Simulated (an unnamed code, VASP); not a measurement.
**BAs in two plane-wave programs**

One calculation is typed for both programs; each brings its own data sets. How far apart do they land? The cell is taken from a series of runs on this material, whose earlier steps may have relaxed, scaled, displaced or heated it; both programs get it as it stands.

Method: plane waves, with VASP 6.6.1 beside it; HSE06, in the unnamed code.

### Step 1. Starting point

The cell holds 4 atoms: 2 B and 2 As. Cell: a = 3.371 Å, b = 3.371 Å, c = 30.500 Å, α = 90.0°, β = 90.0°, γ = 120.0°. Vacuum lies along c.

Structure file:

```cif
data_structure
_symmetry_space_group_name_H-M 'P 1'
_symmetry_Int_Tables_number 1
_cell_length_a 3.3713
_cell_length_b 3.3713
_cell_length_c 30.5000
_cell_angle_alpha 90.000
_cell_angle_beta 90.000
_cell_angle_gamma 120.000
_cell_volume 300.22
loop_
_atom_site_label
_atom_site_type_symbol
_atom_site_fract_x
_atom_site_fract_y
_atom_site_fract_z
_atom_site_occupancy
B1 B 0.33333 0.66667 0.44130 1
B2 B 0.00000 0.00000 0.56019 1
As3 As 0.66667 0.33333 0.43981 1
As4 As 0.33333 0.66667 0.55849 1
```

### Step 2. The unnamed code: single point, HSE06

The unnamed code runs on its PAW soft_1 files.

A single point takes one fixed geometry, so differences don't come from the geometry; what else differs is listed under the comparison.

Input file input.yaml:

```yaml
crystal:
  lattice:
    - [3.371343881, 0.0, 0.0]
    - [-1.6856719405, 2.9196694459, 0.0]
    - [0.0, 0.0, 30.5]
  atoms:
    - { symbol: B, position: [0.3333333333, 0.6666666667, 0.4413039236] }
    - { symbol: As, position: [0.6666666667, 0.3333333333, 0.4398083649] }
    - { symbol: B, position: [0.0, 0.0, 0.5601916351] }
    - { symbol: As, position: [0.3333333333, 0.6666666667, 0.5584860113] }
  periodic: [true, true, false]
kpoints:
  mp_grid: { grid: [6, 6, 1] }
  band_path:
    path: [[0.0, 0.0, 0.0], [0.5, 0.0, 0.0], [0.3333333333, 0.3333333333, 0.0]]
    npoints: 1
hamiltonian:
  xc: hse06
  pseudopotentials: { kind: paw, paw: { folder: soft_1 } }
scf:
  occupations: { method: fixed }
  n_extra_bands: 5
output:
  eigenvalues: true
```

Command:

```console
$ dft run input.yaml --threads 4 --pin off --max-ram 17510MiB --backend cpu --events-out ev --progress --plain --runs-dir out
```

Numbers of over 12 decimals in the logs are rounded to 6 here.

What it wrote:

```text
scf.n_extra_bands = 5 over 18 filled bands (N_el = 36.0): the run solves 23 bands
Engine: dft, aarch64-unknown-linux-gnu
Pseudopotentials: kind: paw
Pseudopotential: B, paw, valence charge 3, recommended cutoff 420 eV (normal), soft_1/B.paw
Pseudopotential: As, paw, valence charge 15, recommended cutoff 420 eV (normal), soft_1/As.paw
Functional definition: HSE06
  parameter a = 0.25
  parameter omega = 0.11/bohr
  exchange = pbe_x - a*pbe_x_sr(omega) + a*exact_x_sr(omega)
  correlation = pbe_c
davidson cushion auto → on  (no smearing: the cushion is to keep the highest requested band from converging to the state above it; pin scf.eigensolver.cushion to override)
Crystal: 4 atoms, lattice volume = 300.218 Å³
Basis set: ecut = 420 eV, 5897 PW (Γ)
Bands: 23, of which v1, the nominal top of the filled ones, is band 18 counted from 1 (17 counted from 0)
Symmetry: 6 space group operations
Space group: P3m1 (ITA 156), of the structure as read, at distance tolerance 6.7e-5 Å
k-points: 7 of 36 (time reversal used)
Non-local potential: B, projectors of the file, l = 0: 2, l = 1: 2, l = 2: 1
Non-local potential: As, projectors of the file, l = 0: 2, l = 1: 2, l = 2: 3, l = 3: 1
PAW form: soft (Blöchl's): semilocal exchange-correlation on the pseudo side does not see the compensation charge
PAW frozen core: B, regenerated for the run's functional, and the local potential with it (the file was generated under x = pbe(κ = 0.804, μ = 0.219515), c = pbe(β = 0.066725))
PAW frozen core: As, regenerated for the run's functional, and the local potential with it (the file was generated under x = pbe(κ = 0.804, μ = 0.219515), c = pbe(β = 0.066725))
PAW one-centre angular grid: B, 110 points (default); XC on 64 Gauss nodes
PAW one-centre angular grid: As, 590 points (default); XC on 64 Gauss nodes
Initial density: superposition of atomic densities (neutral atoms: chi_scale 0, normalization atom)
Initial wavefunctions: pseudopotential atomic-orbital guess
Functional: x = pbe(κ = 0.804, μ = 0.219515), c = pbe(β = 0.066725), warm-up for x = pbe(κ = 0.804, μ = 0.219515) + 0.25 (exact − pbe) at short range (hse, ω = 0.207870 Å⁻¹), c = pbe(β = 0.066725); HSE06 as pw.x's `hse` composes it (authors' and Libxc's form: `xc: wpbeh`)
iter 1 solved again at ethr=1.32e-2 eV; its pass at ethr=1.00e-1 eV (dr2=4.74e0 eV) is discarded
SCF iter   1: F=—  HF=-10023.912133 eV  |F-HF|=—  |Δ(HF+E_count)|=         —  Δρ=3.36e-2  dr2=4.83e0  ethr=1.32e-2  ⟨swp⟩=4.6  Hψ=928  notcnv=0
preconditioner: auto → none  [insulator: Δε(μ)=0.163 eV  Ē_g=10.426 eV  n_scr=18 (ndim 8)  ℏωp=8.6 eV  f_vac=0.730]
SCF iter   2: F=—  HF=-10023.093776 eV  |F-HF|=—  |Δ(HF+E_count)|=   8.18e-1  Δρ=1.62e-2  dr2=2.52e0  ethr=1.32e-2  ⟨swp⟩=6.6  Hψ=471  notcnv=0  defer=5
SCF iter   3: F=—  HF=-10023.059354 eV  |F-HF|=—  |Δ(HF+E_count)|=   3.44e-2  Δρ=9.56e-3  dr2=3.72e0  ethr=6.99e-3  ⟨swp⟩=5.3  Hψ=450  notcnv=0  defer=9
iter 4 solved again at ethr=2.64e-4 eV; its pass at ethr=6.99e-3 eV (dr2=9.49e-2 eV) is discarded
SCF iter   4: F=—  HF=-10022.652759 eV  |F-HF|=—  |Δ(HF+E_count)|=   4.07e-1  Δρ=5.71e-3  dr2=8.80e-2  ethr=2.64e-4  ⟨swp⟩=5.3  Hψ=811  notcnv=0  defer=6
SCF iter   5: F=—  HF=-10022.649901 eV  |F-HF|=—  |Δ(HF+E_count)|=   2.86e-3  Δρ=2.33e-3  dr2=3.95e-2  ethr=2.44e-4  ⟨swp⟩=3.6  Hψ=399  notcnv=0  defer=2
SCF iter   6: F=—  HF=-10022.647634 eV  |F-HF|=—  |Δ(HF+E_count)|=   2.27e-3  Δρ=9.63e-4  dr2=2.21e-2  ethr=1.10e-4  ⟨swp⟩=2.4  Hψ=360  notcnv=0
SCF iter   7: F=—  HF=-10022.643663 eV  |F-HF|=—  |Δ(HF+E_count)|=   3.97e-3  Δρ=3.25e-4  dr2=3.22e-3  ethr=6.15e-5  ⟨swp⟩=4.1  Hψ=390  notcnv=0  defer=2
SCF iter   8: F=—  HF=-10022.643124 eV  |F-HF|=—  |Δ(HF+E_count)|=   5.39e-4  Δρ=1.15e-4  dr2=1.72e-4  ethr=8.94e-6  ⟨swp⟩=4.3  Hψ=423  notcnv=0  defer=3
[...]
SCF 1 stopped early in 9 iterations: F = -10022.643139 eV  dr2 = 1.04e-5
  greatest PAW one-centre occupation: 0.999 electrons in one spin orbital (limit 2), on the As atom at site 3 (counted from 0), in its partial waves of l = 2
Initial density: handed on by an earlier stage of this run
Initial wavefunctions: those handed on with the density
Functional: x = pbe(κ = 0.804, μ = 0.219515) + 0.25 (exact − pbe) at short range (hse, ω = 0.207870 Å⁻¹), c = pbe(β = 0.066725); HSE06 as pw.x's `hse` composes it (authors' and Libxc's form: `xc: wpbeh`)
Exchange kernel: α = 0.2500, screened, ω = 0.2079 Å⁻¹, Wigner–Seitz truncation, v(0) = 1045.5882 eV·Å³, q-mesh 6×6×1, nearest image of the exchange supercell L = 20.23 Å, pair-density grid 18×18×135, without the augmentation charges, whose exchange is taken in its separable form by FFT convolution over the k-point mesh (sized by the pseudopotential files, 20×20×216 at the most), smooth part of the exact exchange by density-matrix convolution
Frozen-core exchange: fock
[...]
preconditioner: auto → none  [insulator: Δε(μ)=0.980 eV  Ē_g=11.508 eV  n_scr=18 (ndim 8)  ℏωp=8.6 eV  f_vac=0.740]
[...]
SCF iter   5: F=—  HF=-10025.199551 eV  |F-HF|=—  |Δ(HF+E_count)|=   2.46e-4  Δρ=6.59e-5  dr2=9.17e-5  ethr=2.88e-7  ⟨swp⟩=5.1  Hψ=574  notcnv=0  defer=1
SCF iter   6: F=—  HF=-10025.199537 eV  |F-HF|=—  |Δ(HF+E_count)|=   1.43e-5  Δρ=3.34e-5  dr2=5.86e-5  ethr=1.69e-7  ⟨swp⟩=4.0  Hψ=433  notcnv=0
SCF iter   7: F=—  HF=-10025.199815 eV  |F-HF|=—  |Δ(HF+E_count)|=   2.78e-4  Δρ=9.98e-5  dr2=4.68e-5  ethr=1.58e-8  ⟨swp⟩=5.7  Hψ=643  notcnv=0  defer=7
SCF iter   8: F=-10025.199801 eV  HF=-10025.199803 eV  |F-HF|=2.48e-6  |Δ(HF+E_count)|=   1.14e-5  Δρ=1.36e-5  dr2=6.03e-6  ethr=1.58e-8  ⟨swp⟩=4.6  Hψ=485  notcnv=0
SCF 2 stopped early in 8 iterations: F = -10025.199801 eV  dr2 = 6.03e-6
hybrid outer 1: dexx = +1.184e-2 eV, tail = 7.92e-5 eV
Exchange kernel: α = 0.2500, screened, ω = 0.2079 Å⁻¹, Wigner–Seitz truncation, v(0) = 1045.5882 eV·Å³, q-mesh 6×6×1, nearest image of the exchange supercell L = 20.23 Å, pair-density grid 18×18×135, without the augmentation charges, whose exchange is taken in its separable form by FFT convolution over the k-point mesh (sized by the pseudopotential files, 20×20×216 at the most), smooth part of the exact exchange by density-matrix convolution
Frozen-core exchange: fock
SCF iter   1: F=—  HF=-10025.200289 eV  |F-HF|=—  |Δ(HF+E_count)|=         —  Δρ=3.66e-5  dr2=6.07e-6  ethr=1.10e-6  ⟨swp⟩=4.0  Hψ=385  notcnv=0
preconditioner: auto → none  [insulator: Δε(μ)=0.942 eV  Ē_g=11.525 eV  n_scr=18 (ndim 8)  ℏωp=8.6 eV  f_vac=0.739]
iter 2 solved again at ethr=1.10e-9 eV; its pass at ethr=1.53e-8 eV (dr2=3.97e-7 eV) is discarded
SCF iter   2: F=—  HF=-10025.200290 eV  |F-HF|=—  |Δ(HF+E_count)|=   5.63e-7  Δρ=1.22e-5  dr2=8.14e-7  ethr=1.10e-9  ⟨swp⟩=2.9  Hψ=968  notcnv=0
SCF iter   3: F=—  HF=-10025.200292 eV  |F-HF|=—  |Δ(HF+E_count)|=   1.76e-6  Δρ=7.58e-6  dr2=7.11e-7  ethr=1.10e-9  ⟨swp⟩=5.6  Hψ=575  notcnv=0  defer=2
SCF iter   4: F=—  HF=-10025.200292 eV  |F-HF|=—  |Δ(HF+E_count)|=   1.45e-7  Δρ=2.69e-6  dr2=1.57e-7  ethr=1.10e-9  ⟨swp⟩=4.0  Hψ=443  notcnv=0  defer=2
SCF iter   5: F=-10025.200291 eV  HF=-10025.200291 eV  |F-HF|=4.79e-9  |Δ(HF+E_count)|=   2.43e-8  Δρ=9.11e-7  dr2=3.52e-8  ethr=3.53e-10  ⟨swp⟩=3.4  Hψ=397  notcnv=0
SCF 3 converged in 5 iterations: F = -10025.200291 eV  dr2 = 3.52e-8
hybrid outer 2: dexx = +2.248e-6 eV, tail = 9.56e-8 eV, Δε = 5.20e-3 eV (about 2.86e-4 eV left of the loop's levels)
NSCF: frozen V_eff on 3 k-points
hybrid SCF converged: 2 outer / 13 inner (+9 warm-up), last move |dexx| = 2.25e-6 eV, tail = 9.56e-8 eV
Stability not checked: this state was not tested for a lower state beside it, because the functional holds exact exchange (a hybrid, or Hartree-Fock), whose exchange loop this test does not read (fock_operator; see scf.lower_state_search)
Free energy (F): -10025.200292 eV
Frozen-core exchange: fock
Harris-Foulkes:  -10025.200292 eV  (|F-HF|=4.79e-9)
Internal energy: -10025.200292 eV  (E = F + TS)
E sigma→0 (E₀):  -10025.200292 eV
Fermi energy:    -5.209421 eV
--- Per-component energies (eV) ---
  E_band       = -1080.681463
  E_kinetic    = 287.292705
  E_local      = -69907.409014  (includes V_loc(G=0)·N_el)
  E_nonlocal   = -771.679957
  E_hartree    = 34928.001275
  E_xc         = -165.739078
  E_vxc        = -178.463137  (∫ρ·V_xc dr)
  E_exx        = -132.648405  (= α·E_x^exact, valence–valence)
  E_paw        = -4088.798898  (= ΣΔE_a)
  E_vpaw       = -101.128399  (= ΣTr[D̂ρ^β])
  E_aug_tail   = 0.000000  (compensation charges beyond the density's cutoff)
  E_ewald      = 29827.326667
  E_core_change = -1.545586  (= ΣΔE_core)
  E_smearing   = -0.000000  (= −TS)
  E_closure    = -0.000000  (closes the sum)
  Σ components = -10025.200292   (vs F -10025.200292, Δ=-1.82e-12)
--- Band table (eV; the first three rows and the last of 7) ---
  k-point 0: bands = [... 14 lower, -7.2691, -7.2691, -6.9991, -6.9991, -1.0758, -0.5946, -0.4675, -0.2322, ... 1 higher]
  k-point 1: bands = [... 14 lower, -9.1504, -8.4663, -8.0293, -7.7467, -0.9498, -0.6317, -0.5353, 0.0229, ... 1 higher]
  k-point 2: bands = [... 14 lower, -9.1140, -8.8227, -8.5717, -7.1071, -1.9999, -1.7564, -1.4013, -0.7408, ... 1 higher]
  k-point 6: bands = [... 14 lower, -12.1537, -11.8840, -5.6965, -5.2094, -4.2693, -3.6246, 1.5386, 1.9317, ... 1 higher]
  the weakly bound empty levels are not read free of the cell's end (exact_exchange)
```

Elapsed: 68 s, on 4 threads of Arm Neoverse V1, shared host; peak memory 3.7 GiB.

In the SCF lines HF is the Harris–Foulkes energy and dr2 the Hartree energy of the density residual, in eV; the loop may stop once dr2 is under the threshold and the program's other checks hold. Hψ counts applications of the Hamiltonian.

### Step 3. VASP: single point, HSE06

The same cell, functional and mesh now go to VASP, with its own data sets.

Lines of VASP's logs that name or quote its potential files are left out.

The run reads the wave functions of an earlier VASP run, which isn't shown here.

Input file INCAR:

```
SYSTEM = BAs
PREC = Accurate
ENCUT = 420
EDIFF = 1E-06
NELM = 100
ISMEAR = 0
SIGMA = 0.01
LREAL = .FALSE.
ALGO = Normal
LHFCALC = .TRUE.
AEXX = 0.25
GGA = PE
HFSCREEN = 0.208
LASPH = .TRUE.
NBANDS = 14
PRECFOCK = Fast
LORBIT = 11
LWAVE = .FALSE.
LCHARG = .FALSE.
KPAR = 4
NCORE = 2
ISIF = 2
LDIPOL = .TRUE.
IDIPOL = 3
DIPOL = 0.5 0.5 0.5
LVHAR = .TRUE.
```

Input file POSCAR:

```
BAs
1.0
    3.3713438810      0.0000000000      0.0000000000
   -1.6856719405      2.9196694459      0.0000000000
    0.0000000000      0.0000000000     30.5000000000
B As
2 2
Direct
    0.3333333333      0.6666666667      0.4413039236
    0.0000000000      0.0000000000      0.5601916351
    0.6666666667      0.3333333333      0.4398083649
    0.3333333333      0.6666666667      0.5584860113
```

Input file KPOINTS:

```
Automatic mesh
0
Gamma
6 6 1
0 0 0
```

PAW data sets: B and As (PBE family, release 64).

Command:

```console
$ mpirun -np 8 vasp_std
```

What it wrote:

```text
[banner, memory and clock lines left out]
running    8 mpi-ranks, on    1 nodes
 distrk:  each k-point on    2 cores,    4 groups
 distr:  one band on    2 cores,    1 groups

 POSCAR found type information on POSCAR B As
 POSCAR found :  2 types and       4 ions
 LDA part: xc-table for (Slater+PW92), standard interpolation
 found WAVECAR, reading the header
 POSCAR, INCAR and KPOINTS ok, starting setup
 FFT: planning ... GRIDC
 FFT: planning ... GRID_SOFT
 FFT: planning ... GRID
 reading WAVECAR
 the WAVECAR file was read successfully
 initial charge from wavefunction
 entering main loop
       N       E                     dE             d eps       ncg     rms          rms(c)
DAV:   1    -0.247061961327E+02   -0.24706E+02   -0.84623E-01   238   0.704E+00    0.362E+00
DAV:   2    -0.247103755806E+02   -0.41794E-02   -0.24955E-02   232   0.937E-01    0.243E+00
DAV:   3    -0.247073489185E+02    0.30267E-02   -0.41782E-03   244   0.376E-01    0.145E+00
DAV:   4    -0.247068948102E+02    0.45411E-03   -0.12183E-03   244   0.198E-01    0.860E-01
DAV:   5    -0.247067381789E+02    0.15663E-03   -0.88611E-05   272   0.601E-02    0.500E-01
DAV:   6    -0.247066475300E+02    0.90649E-04   -0.44616E-05   250   0.383E-02    0.281E-01
DAV:   7    -0.247066231706E+02    0.24359E-04   -0.24963E-05   252   0.266E-02    0.154E-01
DAV:   8    -0.247066186460E+02    0.45246E-05   -0.50778E-06   250   0.132E-02    0.861E-02
DAV:   9    -0.247066195179E+02   -0.87182E-06   -0.13199E-06   196   0.782E-03
   1 F= -.24706620E+02 E0= -.24706620E+02  d E =-.209449E-13
```

OUTCAR, selected parts (step 3):

```text
ion  position               nearest neighbor table
   1  0.333  0.667  0.441-   3 1.95   3 1.95   3 1.95
   2  0.000  0.000  0.560-   4 1.95   4 1.95   4 1.95
   3  0.667  0.333  0.440-   1 1.95   1 1.95   1 1.95
   4  0.333  0.667  0.558-   2 1.95   2 1.95   2 1.95

  LATTYP: Found a hexagonal cell.
 ALAT       =     3.3713438810
 C/A-ratio  =     9.0468374264

 Subroutine GETGRP returns: Found  6 space group operations
 (whereof  6 operations were pure point group operations)

The static configuration has the point symmetry C_3v.

 Found      7 irreducible k-points:

   k-points           NKPTS =      7   k-points in BZ     NKDIM =     36   number of bands    NBANDS=     14

   dimension x,y,z NGX =    24 NGY =   24 NGZ =  210
   dimension x,y,z NGXF=    48 NGYF=   48 NGZF=  420

   ENCUT  =  420.0 eV  30.87 Ry    5.56 a.u.   5.63  5.63 50.97*2*pi/ulx,y,z

   NELECT =      16.0000    total number of electrons

 k-points in reciprocal lattice and weights: Automatic mesh
   0.00000000  0.00000000  0.00000000       0.028
   0.16666667  0.00000000  0.00000000       0.167
   0.33333333  0.00000000  0.00000000       0.167
   0.50000000  0.00000000  0.00000000       0.083
   0.16666667  0.16666667  0.00000000       0.167
   0.33333333  0.16666667  0.00000000       0.333
   0.33333333  0.33333333  0.00000000       0.056

  exchange ACFDT corr.  =         0.00000000  see jH, gK, PRB 81, 115126

 dipolmoment           0.000000      0.000000     -0.016862 electrons x Angstroem

 average (electrostatic) potential at core
       1 -33.1781       2 -33.4007       3 -53.7029       4 -54.0505

 E-fermi :  -3.1878

 k-point     1 :       0.0000    0.0000    0.0000
  band No.  band energies     occupation
    ...
      4      -6.9841      2.00000
      5      -5.3039      2.00000
      6      -5.3039      2.00000
      7      -5.0261      2.00000
      8      -5.0261      2.00000
      9       0.9301      0.00000
     10       1.3722      0.00000
     11       1.5626      0.00000
     12       1.7506      0.00000
     13       1.9976      0.00000
    ...

 k-point     2 :       0.1667    0.0000    0.0000
  band No.  band energies     occupation
    ...
      4      -7.4791      2.00000
      5      -7.1760      2.00000
      6      -6.4924      2.00000
      7      -6.0619      2.00000
      8      -5.7719      2.00000
      9       1.0085      0.00000
     10       1.3466      0.00000
     11       1.4571      0.00000
     12       2.0622      0.00000
     13       2.4842      0.00000
    ...

 k-point     3 :       0.3333    0.0000    0.0000
  band No.  band energies     occupation
    ...
      4     -10.5279      2.00000
      5      -7.1435      2.00000
      6      -6.8450      2.00000
      7      -6.5969      2.00000
      8      -5.1348      2.00000
      9      -0.0355      0.00000
     10       0.2096      0.00000
     11       0.5636      0.00000
     12       1.2241      0.00000
     13       2.8644      0.00000
    ...

  Total       -0.5432277     -0.5432277      0.4234546      0.0000000      0.0000000      0.0000000
  in kB       -2.8990514     -2.8990514      2.2598567      0.0000000      0.0000000      0.0000000
  external PRESSURE =      -1.1794154 kB  Pullay stress =       0.0000000 kB

  energy-cutoff  :      420.00
  volume of cell :      300.22
      direct lattice vectors                 reciprocal lattice vectors
     3.371343881  0.000000000  0.000000000     0.296617621  0.171252263  0.000000000
    -1.685671941  2.919669446  0.000000000     0.000000000  0.342504526  0.000000000
     0.000000000  0.000000000 30.500000000     0.000000000  0.000000000  0.032786885

 POSITION                                       TOTAL-FORCE (eV/Angst)
 -----------------------------------------------------------------------------------
     -0.00000      1.94645     13.45977        -0.000000      0.000000     -0.046888
      0.00000      0.00000     17.08584         0.000000      0.000000      0.029951
      1.68567      0.97322     13.41416        -0.000000      0.000000     -0.082742
     -0.00000      1.94645     17.03382        -0.000000     -0.000000      0.099679
 -----------------------------------------------------------------------------------
    total drift:                                0.000023      0.000005      0.000676

  FREE ENERGIE OF THE ION-ELECTRON SYSTEM (eV)
  ---------------------------------------------------
  free  energy   TOTEN  =       -24.7066195179 eV

  energy  without entropy=      -24.7066195179  energy(sigma->0) =      -24.70661952

 vacuum level on the upper side and lower side of the slab         1.787         2.097

 total charge
# of ion       s       p       d       tot
------------------------------------------
    1        0.686   1.146   0.000   1.832
    2        0.685   1.151   0.000   1.836
    3        1.180   1.764   0.075   3.020
    4        1.183   1.750   0.077   3.010
--------------------------------------------------
tot          3.734   5.811   0.152   9.697

[... 3 further parts left out ...]
```

The k-mesh is coarse for exact exchange; levels may shift by about 0.1 eV on a finer one.

### Step 4. Differences

Known differences besides the potentials themselves: exact exchange at q = 0 is treated differently, which shows on coarse meshes; VASP keeps PBE cores, the unnamed code makes them for the functional; fixed occupations in the unnamed code, narrow Gaussian smearing in VASP; the unnamed code cuts the interaction across the vacuum, VASP repeats the sheet with a dipole correction (LDIPOL); the data sets hold 36 valence electrons in the unnamed code (on its PAW soft_1 files) and 16 in VASP; VASP takes a coarser grid for exact exchange (PRECFOCK = Fast). Total energies have different zeros and are not compared.

Compared:

```csv
quantity,unnamed code,VASP,difference
gap on the k mesh (eV),0.940,0.936,+0.004
```

A gap on the mesh is an upper bound, since the band edges may lie between its points. Where the cell holds vacuum, a pressure given here is an average over it and none of the material.

### Step 5. What came out

* difference in gap on the k mesh (single point, HSE06): 0.0044 eV

The difference in gap on the k mesh is 0.0044 eV (single point, HSE06), within the 0.08 eV picked in this series as the mark of a large difference. The data sets hold unlike numbers of valence electrons (36 in the unnamed code and 16 in VASP), so part of the differences may come from the potentials. How closely two codes agree says nothing of how well the functional describes the real material.

[Lines on the potential files, build, host, timing and source positions are cut from VASP's logs without a mark.]

[Logs are printed without paths, hosts, clocks, repeated set-up lines and the standing remarks that a program may print on its own settings, such as how far it seeks lower states.]

[Hosts, paths, dates, database ids (printed as entryN), source tags and the programs' standing remarks are cut or masked in the printed files.]

[VASP runs that did not converge can be left out without a line of their own.]
